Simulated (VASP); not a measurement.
```
CELL_PARAMETERS angstrom
      0.00000     2.33874     2.35604
      2.38196     0.00000     2.35604
      2.38196     2.33874     0.00000
ATOMIC_POSITIONS crystal
  Hf 0.00000 0.00000 0.00000
  C  0.49095 0.50905 0.50905
```

The base run (VASP): PBE GGA, plane waves, VASP's PBE PAW potentials (set 64). Run with 520 eV cut-off, 12×12×12 Γ-centred mesh, first-order Methfessel-Paxton smearing of 0.10 eV, potentials Hf_pv C.

One setting is varied; ΔE counts from the most expensive setting. The base run took about 50 core-seconds. Costs are core time on shared hosts, one run each; read them as rough ratios.

Pressures at a finite cut-off, here 520 eV, hold a Pulay part, which wasn't tested here.

| setting | cost over the base run | electronic steps | ΔE (meV/atom) | pressure (GPa) |
|---|---|---|---|---|
| KPOINTS 2×2×2 Γ-centred mesh | about 1/20 | 15 | 586.2 | -3.68 |
| KPOINTS 8×8×8 Γ-centred mesh | about 1/3 | 13 | 2.3 | -9.67 |
| KPOINTS 10×10×10 Γ-centred mesh | within a factor of 2 | 13 | 1.3 | -9.63 |
| KPOINTS 11×11×11 Γ-centred mesh | within a factor of 2 | 13 | 0.4 | -9.59 |
| base run | reference | 13 | -0.3 | -9.65 |
| KPOINTS 13×13×13 Γ-centred mesh | within a factor of 2 | 13 | -0.1 | -9.68 |
| KPOINTS 16×16×16 Γ-centred mesh | … | 13 | 0.3 | -9.64 |
| KPOINTS 17×17×17 Γ-centred mesh | about 3 times | 13 | 0.0 | -9.64 |

### Question
Complete the blank.

### Answer

- KPOINTS 16×16×16 Γ-centred mesh, cost over the base run: about 2 times

Left out are runs that failed, have no time on record or changed the cell.

The compound is HfC in the rock salt structure. The cell was not relaxed at this level, it is distorted from the ideal structure.
